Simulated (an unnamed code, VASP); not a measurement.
# Cross-check of InSe between VASP and the unnamed code

Wanted: the spread between two codes on one cell, functional and k mesh. The cell is taken from a series of runs on this material, whose earlier steps may have relaxed, scaled, displaced or heated it; both programs get it as it stands.

Method: plane waves, with VASP 6.6.1 beside it; PBEsol, in the unnamed code.

## 1. The starting structure

The cell holds 4 atoms: 2 In and 2 Se. Its edges and angles: a = 3.876 Å, b = 3.876 Å, c = 34.100 Å, α = 90.0°, β = 90.0°, γ = 120.0°. Vacuum lies along c.

Structure file:

```
In Se
1.0
     3.87620    0.00000    0.00000
    -1.93810    3.35689    0.00000
     0.00000    0.00000   34.09996
In Se
2 2
Direct
  0.33333 0.66667 0.36314
  0.33333 0.66667 0.28202
  0.66667 0.33333 0.40271
  0.66667 0.33333 0.24245
```

## 2. VASP: zone-centre phonons, PBEsol, pair 1

Second derivatives magnify differences that forces hide, and they need a tight electronic threshold.

Lines of VASP's logs that name or quote its potential files are left out.

The input, INCAR:

```
SYSTEM = InSe
PREC = Accurate
ENCUT = 500
EDIFF = 1E-08
NELM = 120
ISMEAR = 0
SIGMA = 0.01
LREAL = .FALSE.
ALGO = Normal
GGA = PS
NBANDS = 25
LORBIT = 11
LWAVE = .FALSE.
LCHARG = .FALSE.
ISIF = 2
IBRION = 8
LASPH = .TRUE.
GGA_COMPAT = .FALSE.
EFERMI = MIDGAP
NELMDL = -8
KPAR = 2
```

The input, POSCAR:

```
InSe
1.0
    3.8762034814      0.0000000000      0.0000000000
   -1.9381017407      3.3568906851      0.0000000000
    0.0000000000      0.0000000000     34.0999600000
In Se
2 2
Direct
    0.3333333333      0.6666666667      0.3631382323
    0.3333333333      0.6666666667      0.2820238148
    0.6666666666      0.3333333334      0.4027134098
    0.6666666666      0.3333333334      0.2424486373
```

The input, KPOINTS:

```
Automatic mesh
0
Gamma
9 9 1
0 0 0
```

PAW data sets: In_d and Se (PBE family, release 64).

The run is started by

```sh
mpirun -np 2 vasp_std
```

Numbers of over 12 decimals in the logs are rounded to 6 here.

Output:

```text
[banner, memory and clock lines left out]
running    2 mpi-ranks, on    1 nodes
 distrk:  each k-point on    1 cores,    2 groups
 distr:  one band on    1 cores,    1 groups

 POSCAR found type information on POSCAR InSe
 POSCAR found :  2 types and       4 ions
|                                                                             |
|               ----> ADVICE to this user running VASP <----                  |
|                                                                             |
|     You enforced a specific xc type in the INCAR file but a different       |
|     [... a line on the potential file left out ...]
|     I HOPE YOU KNOW WHAT YOU ARE DOING!                                     |
|                                                                             |

 LDA part: xc-table for (Slater+PW92), standard interpolation
 POSCAR, INCAR and KPOINTS ok, starting setup
 FFT: planning ... GRIDC
 FFT: planning ... GRID_SOFT
 FFT: planning ... GRID
 WAVECAR not read
 entering main loop
       N       E                     dE             d eps       ncg     rms          rms(c)
DAV:   1     0.304616962109E+03    0.30462E+03   -0.14674E+04   688   0.114E+03
DAV:   2     0.191186946408E+02   -0.28550E+03   -0.28270E+03   702   0.287E+02
DAV:   3    -0.148898613489E+02   -0.34009E+02   -0.33352E+02   806   0.127E+02
DAV:   4    -0.159497629983E+02   -0.10599E+01   -0.10575E+01   743   0.275E+01
DAV:   5    -0.159881377295E+02   -0.38375E-01   -0.38371E-01   957   0.472E+00
DAV:   6    -0.159890189379E+02   -0.88121E-03   -0.88119E-03   967   0.643E-01
DAV:   7    -0.159890316404E+02   -0.12702E-04   -0.12702E-04   928   0.715E-02
DAV:   8    -0.159890321606E+02   -0.52023E-06   -0.52024E-06   959   0.133E-02    0.688E+00
DAV:   9    -0.155473158351E+02    0.44172E+00   -0.95975E-01   819   0.170E+01    0.413E+00
DAV:  10    -0.155043064355E+02    0.43009E-01   -0.45716E-01   903   0.584E+00    0.750E-01
DAV:  11    -0.154992097727E+02    0.50967E-02   -0.50170E-02   917   0.282E+00    0.589E-01
DAV:  12    -0.154988633706E+02    0.34640E-03   -0.59897E-03   716   0.407E-01    0.155E-01
DAV:  13    -0.154986701510E+02    0.19322E-03   -0.50578E-04   965   0.236E-01    0.608E-02
DAV:  14    -0.154985712861E+02    0.98865E-04   -0.25697E-04   781   0.953E-02    0.261E-02
[...]
DAV:  24    -0.154988161545E+02   -0.21140E-05   -0.38851E-08   598   0.825E-04    0.204E-04
DAV:  25    -0.154988177998E+02   -0.16453E-05   -0.24756E-08   541   0.540E-04    0.149E-04
DAV:  26    -0.154988190394E+02   -0.12396E-05   -0.27633E-08   564   0.499E-04    0.799E-05
DAV:  27    -0.154988193430E+02   -0.30358E-06   -0.12977E-09   584   0.202E-04    0.493E-05
DAV:  28    -0.154988195846E+02   -0.24164E-06   -0.14489E-09   492   0.191E-04    0.529E-05
DAV:  29    -0.154988196409E+02   -0.56243E-07    0.32772E-10   498   0.195E-04    0.287E-05
DAV:  30    -0.154988196525E+02   -0.11636E-07    0.59627E-10   445   0.773E-05    0.120E-05
DAV:  31    -0.154988196585E+02   -0.59554E-08    0.63647E-10   379   0.401E-05
   1 F= -.15498820E+02 E0= -.15498820E+02  d E =0.000000E+00
 Linear response reoptimize wavefunctions to high precision
DAV:   1    -0.154988196604E+02   -0.19927E-08    0.64010E-10   424   0.271E-05
DAV:   2    -0.154988196605E+02   -0.80036E-10    0.66745E-10   399   0.139E-05
 Linear response DOF=           4
 Linear response progress:
  Degree of freedom:   1/  4
       N       E                     dE             d eps       ncg     rms          rms(c)
RMM:   1    -0.230612152854E+00   -0.23061E+00   -0.78161E-02  2872   0.448E+00
RMM:   2    -0.232398814882E+00   -0.17867E-02   -0.18264E-02  3261   0.110E+00    0.958E-02
RMM:   3    -0.232565749892E+00   -0.16694E-03   -0.24819E-03  3673   0.355E-01    0.366E-02
RMM:   4    -0.232487542028E+00    0.78208E-04   -0.23478E-04  3758   0.121E-01    0.284E-02
RMM:   5    -0.232482966025E+00    0.45760E-05   -0.24408E-05  3816   0.450E-02    0.535E-03
RMM:   6    -0.232474303289E+00    0.86627E-05    0.77349E-06  4115   0.190E-02    0.246E-03
RMM:   7    -0.232472447988E+00    0.18553E-05    0.49399E-06  4002   0.667E-03    0.163E-03
RMM:   8    -0.232464940450E+00    0.75075E-05    0.44664E-06  3830   0.326E-03    0.654E-04
RMM:   9    -0.232467791047E+00   -0.28506E-05    0.39599E-06  4112   0.168E-03    0.358E-04
RMM:  10    -0.232468167309E+00   -0.37626E-06    0.17516E-06  4368   0.861E-04    0.290E-04
RMM:  11    -0.232468041198E+00    0.12611E-06    0.76800E-07  4000   0.471E-04    0.127E-04
RMM:  12    -0.232467833076E+00    0.20812E-06    0.84512E-07  4132   0.267E-04    0.806E-05
RMM:  13    -0.232467765207E+00    0.67869E-07    0.49365E-07  3924   0.172E-04    0.543E-05
RMM:  14    -0.232467927244E+00   -0.16204E-06    0.28984E-07  4074   0.105E-04    0.180E-05
RMM:  15    -0.232467938939E+00   -0.11696E-07    0.15506E-07  4180   0.668E-05    0.201E-05
RMM:  16    -0.232467952910E+00   -0.13970E-07    0.95687E-08  3576   0.452E-05    0.239E-05
RMM:  17    -0.232467950805E+00    0.21050E-08    0.29963E-08  2969   0.325E-05    0.223E-05
 first order change of Fermi-energy  -0.23190E+00
 force on displaced ion       1 direction 1 :  -5.481   0.000   0.000
 Linear response progress:
  Degree of freedom:   2/  4
       N       E                     dE             d eps       ncg     rms          rms(c)
RMM:   1    -0.253564492233E+00   -0.25356E+00   -0.85812E-02   835   0.460E+00
RMM:   2    -0.255419054527E+00   -0.18546E-02   -0.22069E-02   942   0.118E+00    0.140E-01
RMM:   3    -0.255399821391E+00    0.19233E-04   -0.30258E-03  1110   0.419E-01    0.643E-02
RMM:   4    -0.255204455791E+00    0.19537E-03   -0.30338E-04  1127   0.127E-01    0.449E-02
RMM:   5    -0.255072600050E+00    0.13186E-03   -0.55467E-05  1088   0.572E-02    0.148E-02
RMM:   6    -0.255056405808E+00    0.16194E-04   -0.11987E-05  1166   0.245E-02    0.683E-03
RMM:   7    -0.255065610713E+00   -0.92049E-05    0.28254E-06  1099   0.846E-03    0.408E-03
RMM:   8    -0.255078264298E+00   -0.12654E-04    0.19597E-06  1127   0.518E-03    0.182E-03
RMM:   9    -0.255075568790E+00    0.26955E-05   -0.83410E-07  1157   0.217E-03    0.102E-03
RMM:  10    -0.255074595996E+00    0.97279E-06    0.14079E-06  1119   0.116E-03    0.430E-04
RMM:  11    -0.255074159621E+00    0.43637E-06    0.38876E-08  1197   0.543E-04    0.677E-04
RMM:  12    -0.255074206352E+00   -0.46731E-07    0.98170E-07  1008   0.357E-04    0.134E-04
RMM:  13    -0.255074621371E+00   -0.41502E-06    0.30545E-07  1112   0.312E-04    0.332E-04
RMM:  14    -0.255074716150E+00   -0.94779E-07    0.22644E-07  1086   0.157E-04    0.230E-04
RMM:  15    -0.255074791892E+00   -0.75742E-07    0.19511E-07  1176   0.170E-04    0.315E-04
RMM:  16    -0.255074810439E+00   -0.18547E-07    0.40688E-08  1121   0.591E-05    0.224E-04
RMM:  17    -0.255074725727E+00    0.84712E-07    0.17823E-08  1151   0.509E-05    0.646E-05
RMM:  18    -0.255074693799E+00    0.31928E-07    0.41606E-08  1197   0.323E-05    0.257E-05
RMM:  19    -0.255074684074E+00    0.97255E-08    0.23294E-08  1168   0.248E-05    0.903E-06
 first order change of Fermi-energy  -0.63378E+00
 force on displaced ion       1 direction 3 :   0.000  -0.000 -12.774
 Linear response progress:
  Degree of freedom:   3/  4
       N       E                     dE             d eps       ncg     rms          rms(c)
RMM:   1    -0.810163861513E-01   -0.81016E-01    0.74997E-02  4157   0.151E+00
RMM:   2    -0.787141416931E-01    0.23022E-02   -0.23398E-03  3103   0.533E-01    0.115E-01
RMM:   3    -0.792871191820E-01   -0.57298E-03   -0.10334E-03  3752   0.200E-01    0.486E-02
RMM:   4    -0.794777166860E-01   -0.19060E-03   -0.14460E-04  3805   0.681E-02    0.155E-02
RMM:   5    -0.795394533577E-01   -0.61737E-04   -0.10646E-05  3953   0.201E-02    0.661E-03
RMM:   6    -0.795358290090E-01    0.36243E-05   -0.10106E-06  3936   0.653E-03    0.218E-03
RMM:   7    -0.795355955668E-01    0.23344E-06   -0.57223E-07  4040   0.224E-03    0.760E-04
RMM:   8    -0.795378952123E-01   -0.22996E-05   -0.96147E-08  3987   0.986E-04    0.296E-04
RMM:   9    -0.795384147156E-01   -0.51950E-06    0.56035E-07  4213   0.340E-04    0.994E-05
RMM:  10    -0.795382830052E-01    0.13171E-06   -0.71843E-08  4067   0.141E-04    0.194E-05
RMM:  11    -0.795382992724E-01   -0.16267E-07   -0.12945E-08  4417   0.649E-05    0.894E-06
RMM:  12    -0.795383072839E-01   -0.80115E-08   -0.14851E-08  4101   0.299E-05    0.527E-06
 first order change of Fermi-energy   0.23185E+00
 force on displaced ion       3 direction 1 :  -5.586  -0.001  -0.000
 Linear response progress:
  Degree of freedom:   4/  4
       N       E                     dE             d eps       ncg     rms          rms(c)
RMM:   1    -0.114463809203E+00   -0.11446E+00    0.97683E-02  1161   0.163E+00
RMM:   2    -0.112990317784E+00    0.14735E-02   -0.18366E-03   914   0.528E-01    0.142E-01
RMM:   3    -0.113122091013E+00   -0.13177E-03   -0.13667E-03  1060   0.225E-01    0.553E-02
RMM:   4    -0.113063020633E+00    0.59070E-04   -0.19638E-04  1158   0.676E-02    0.248E-02
RMM:   5    -0.113042142275E+00    0.20878E-04   -0.99987E-05  1107   0.355E-02    0.876E-03
RMM:   6    -0.113022435722E+00    0.19707E-04   -0.12124E-05  1108   0.126E-02    0.759E-03
RMM:   7    -0.113020409856E+00    0.20259E-05   -0.27270E-06  1160   0.395E-03    0.623E-03
RMM:   8    -0.113022041032E+00   -0.16312E-05    0.32829E-06  1001   0.276E-03    0.356E-03
RMM:   9    -0.113020908293E+00    0.11327E-05   -0.27348E-06  1158   0.165E-03    0.778E-04
RMM:  10    -0.113020758952E+00    0.14934E-06   -0.20274E-07  1168   0.486E-04    0.445E-04
RMM:  11    -0.113021003686E+00   -0.24473E-06   -0.23920E-07  1060   0.256E-04    0.421E-04
RMM:  12    -0.113023234262E+00   -0.22306E-05   -0.90232E-07  1171   0.952E-04    0.127E-03
RMM:  13    -0.113023667357E+00   -0.43309E-06   -0.74332E-07  1095   0.281E-04    0.766E-04
RMM:  14    -0.113023687673E+00   -0.20316E-07   -0.95994E-08  1124   0.127E-04    0.415E-04
RMM:  15    -0.113024872891E+00   -0.11852E-05    0.26535E-07  1386   0.744E-04    0.208E-03
RMM:  16    -0.113025133220E+00   -0.26033E-06    0.32357E-07  1031   0.157E-04    0.181E-03
RMM:  17    -0.113025129580E+00    0.36398E-08   -0.17779E-08  1146   0.240E-04    0.361E-04
 first order change of Fermi-energy   0.34031E+00
 force on displaced ion       3 direction 3 :   0.000   0.000  -7.756
 Linear response finished
```

Hardware: 2 MPI ranks of Intel Xeon Platinum 8488C (Sapphire Rapids), shared host.

OUTCAR, selected parts (step 2):

```text
ion  position               nearest neighbor table
   1  0.333  0.667  0.363-   3 2.61   3 2.61   3 2.61   2 2.77
   2  0.333  0.667  0.282-   4 2.61   4 2.61   4 2.61   1 2.77
   3  0.667  0.333  0.403-   1 2.61   1 2.61   1 2.61
   4  0.667  0.333  0.242-   2 2.61   2 2.61   2 2.61

  LATTYP: Found a hexagonal cell.
 ALAT       =     3.8762034814
 C/A-ratio  =     8.7972574617

 Subroutine GETGRP returns: Found 12 space group operations
 (whereof  6 operations were pure point group operations)

The static configuration has the point symmetry C_3v.
 The point group associated with its full space group is D_3h.

 Found     12 irreducible k-points:

   k-points           NKPTS =     12   k-points in BZ     NKDIM =     12   number of bands    NBANDS=     25

   dimension x,y,z NGX =    28 NGY =   28 NGZ =  250
   dimension x,y,z NGXF=    56 NGYF=   56 NGZF=  500

   ENCUT  =  500.0 eV  36.75 Ry    6.06 a.u.   7.07  7.07 62.17*2*pi/ulx,y,z

   NELECT =      38.0000    total number of electrons

 k-points in reciprocal lattice and weights: Automatic mesh
   0.00000000  0.00000000  0.00000000       0.012
   0.11111111  0.00000000  0.00000000       0.074
   0.22222222 -0.00000000  0.00000000       0.074
   0.33333333 -0.00000000  0.00000000       0.074
   0.44444444 -0.00000000  0.00000000       0.074
   0.11111111  0.11111111  0.00000000       0.074
   0.22222222  0.11111111  0.00000000       0.148
   0.33333333  0.11111111  0.00000000       0.148
   0.44444444  0.11111111  0.00000000       0.074
   0.22222222  0.22222222  0.00000000       0.074
   0.33333333  0.22222222  0.00000000       0.148
   0.33333333  0.33333333  0.00000000       0.025

 average (electrostatic) potential at core
       1-103.7651       2-103.7651       3 -60.7462       4 -60.7462

  Total        1.9975578      1.9975578      0.0347213      0.0000000      0.0000000      0.0000000
  in kB        7.2129399      7.2129399      0.1253743      0.0000000      0.0000000      0.0000000
  external PRESSURE =       4.8504180 kB  Pullay stress =       0.0000000 kB

  energy-cutoff  :      500.00
  volume of cell :      443.71
      direct lattice vectors                 reciprocal lattice vectors
     3.876203481  0.000000000  0.000000000     0.257984392  0.148947358  0.000000000
    -1.938101741  3.356890685  0.000000000     0.000000000  0.297894717  0.000000000
     0.000000000  0.000000000 34.099960000     0.000000000  0.000000000  0.029325548

 POSITION                                       TOTAL-FORCE (eV/Angst)
 -----------------------------------------------------------------------------------
     -0.00000      2.23793     12.38300        -0.000000      0.000000     -0.019388
     -0.00000      2.23793      9.61700        -0.000000      0.000000      0.019388
      1.93810      1.11896     13.73251         0.000000      0.000000      0.020275
      1.93810      1.11896      8.26749         0.000000     -0.000000     -0.020275
 -----------------------------------------------------------------------------------
    total drift:                                0.000001     -0.000000      0.000089

 Eigenvectors and eigenvalues of the dynamical matrix
 ----------------------------------------------------

   1 f  =    7.156514 THz    44.965701 2PiTHz  238.715597 cm-1    29.596949 meV
             X         Y         Z           dx          dy          dz
     -0.000000  2.237927 12.382999    -0.000000   -0.000000    0.578602
     -0.000000  2.237927  9.617001    -0.000000   -0.000000   -0.578602
      1.938102  1.118964 13.732511     0.000000    0.000000   -0.406472
      1.938102  1.118964  8.267489     0.000000    0.000000    0.406472

   2 f  =    6.368527 THz    40.014638 2PiTHz  212.431211 cm-1    26.338102 meV
             X         Y         Z           dx          dy          dz
     -0.000000  2.237927 12.382999    -0.000000    0.000000    0.452098
     -0.000000  2.237927  9.617001    -0.000000    0.000000    0.452098
      1.938102  1.118964 13.732511     0.000000   -0.000000   -0.543698
      1.938102  1.118964  8.267489     0.000000   -0.000000   -0.543698

   3 f  =    5.379483 THz    33.800290 2PiTHz  179.440245 cm-1    22.247745 meV
             X         Y         Z           dx          dy          dz
     -0.000000  2.237927 12.382999    -0.451855   -0.000006   -0.000000
     -0.000000  2.237927  9.617001    -0.451855   -0.000006   -0.000000
      1.938102  1.118964 13.732511     0.543900    0.000007    0.000000
      1.938102  1.118964  8.267489     0.543900    0.000007    0.000000

   4 f  =    5.379483 THz    33.800290 2PiTHz  179.440245 cm-1    22.247745 meV
             X         Y         Z           dx          dy          dz
     -0.000000  2.237927 12.382999     0.000006   -0.451855    0.000000
     -0.000000  2.237927  9.617001     0.000006   -0.451855    0.000000
      1.938102  1.118964 13.732511    -0.000007    0.543900   -0.000000
      1.938102  1.118964  8.267489    -0.000007    0.543900   -0.000000

   5 f  =    5.267922 THz    33.099331 2PiTHz  175.718970 cm-1    21.786366 meV
             X         Y         Z           dx          dy          dz
     -0.000000  2.237927 12.382999     0.440450   -0.000006   -0.000000
     -0.000000  2.237927  9.617001    -0.440450    0.000006    0.000000
      1.938102  1.118964 13.732511    -0.553176    0.000007   -0.000000
      1.938102  1.118964  8.267489     0.553176   -0.000007    0.000000

   6 f  =    5.267922 THz    33.099331 2PiTHz  175.718970 cm-1    21.786366 meV
             X         Y         Z           dx          dy          dz
     -0.000000  2.237927 12.382999     0.000006    0.440450   -0.000000
     -0.000000  2.237927  9.617001    -0.000006   -0.440450    0.000000
      1.938102  1.118964 13.732511    -0.000007   -0.553176   -0.000000
      1.938102  1.118964  8.267489     0.000007    0.553176   -0.000000

   7 f  =    3.259500 THz    20.480044 2PiTHz  108.725227 cm-1    13.480204 meV
             X         Y         Z           dx          dy          dz
     -0.000000  2.237927 12.382999    -0.000000    0.000000   -0.406472
     -0.000000  2.237927  9.617001     0.000000   -0.000000    0.406472
      1.938102  1.118964 13.732511     0.000000   -0.000000   -0.578602
      1.938102  1.118964  8.267489     0.000000   -0.000000    0.578602

   8 f  =    1.107610 THz     6.959316 2PiTHz   36.945880 cm-1     4.580703 meV
             X         Y         Z           dx          dy          dz
     -0.000000  2.237927 12.382999    -0.553176    0.000043   -0.000000
     -0.000000  2.237927  9.617001     0.553176   -0.000043   -0.000000
      1.938102  1.118964 13.732511    -0.440450    0.000034   -0.000000
      1.938102  1.118964  8.267489     0.440450   -0.000034   -0.000000

   9 f  =    1.107610 THz     6.959316 2PiTHz   36.945880 cm-1     4.580703 meV
             X         Y         Z           dx          dy          dz
     -0.000000  2.237927 12.382999     0.000043    0.553176    0.000000
     -0.000000  2.237927  9.617001    -0.000043   -0.553176    0.000000
      1.938102  1.118964 13.732511     0.000034    0.440450    0.000000
      1.938102  1.118964  8.267489    -0.000034   -0.440450    0.000000

  10 f/i=    0.004777 THz     0.030017 2PiTHz    0.159355 cm-1     0.019757 meV
             X         Y         Z           dx          dy          dz
     -0.000000  2.237927 12.382999     0.013495   -0.543733    0.000000
     -0.000000  2.237927  9.617001     0.013495   -0.543733    0.000000
      1.938102  1.118964 13.732511     0.011212   -0.451716    0.000000
      1.938102  1.118964  8.267489     0.011212   -0.451716    0.000000

  11 f/i=    0.004777 THz     0.030017 2PiTHz    0.159355 cm-1     0.019757 meV
             X         Y         Z           dx          dy          dz
     -0.000000  2.237927 12.382999    -0.543733   -0.013495    0.000000
     -0.000000  2.237927  9.617001    -0.543733   -0.013495    0.000000
      1.938102  1.118964 13.732511    -0.451716   -0.011212    0.000000
      1.938102  1.118964  8.267489    -0.451716   -0.011212    0.000000

  12 f/i=    0.008504 THz     0.053430 2PiTHz    0.283653 cm-1     0.035168 meV
             X         Y         Z           dx          dy          dz
     -0.000000  2.237927 12.382999    -0.000000   -0.000000   -0.543698
     -0.000000  2.237927  9.617001    -0.000000   -0.000000   -0.543698
      1.938102  1.118964 13.732511    -0.000000   -0.000000   -0.452098
      1.938102  1.118964  8.267489    -0.000000   -0.000000   -0.452098

 ELASTIC MODULI CONTR FROM IONIC RELAXATION (kBar)
 Direction    XX          YY          ZZ          XY          YZ          ZX
 --------------------------------------------------------------------------------
 XX         -96.4061    -32.5177    -78.4328      0.0000     -0.0000      0.0000
 YY         -32.5177    -96.4061    -78.4328     -0.0000      0.0000      0.0000
 ZZ         -78.4328    -78.4328   -256.3339     -0.0000     -0.0000     -0.0000
 XY           0.0000     -0.0000     -0.0000    -31.9442     -0.0000     -0.0000
 YZ          -0.0000      0.0000     -0.0000     -0.0000    -88.4657     -0.0000
 ZX           0.0000      0.0000     -0.0000     -0.0000     -0.0000   -113.2696
 --------------------------------------------------------------------------------
```

(Continued in part 2 of 2.)

[Lines on the potential files, build, host, timing and source positions are cut from VASP's logs without a mark.]

[Logs are printed without paths, hosts, clocks, repeated set-up lines and the standing remarks that a program may print on its own settings, such as how far it seeks lower states.]

[Hosts, paths, dates, database ids (printed as entryN), source tags and the programs' standing remarks are cut or masked in the printed files.]

[VASP runs that did not converge can be left out without a line of their own.]
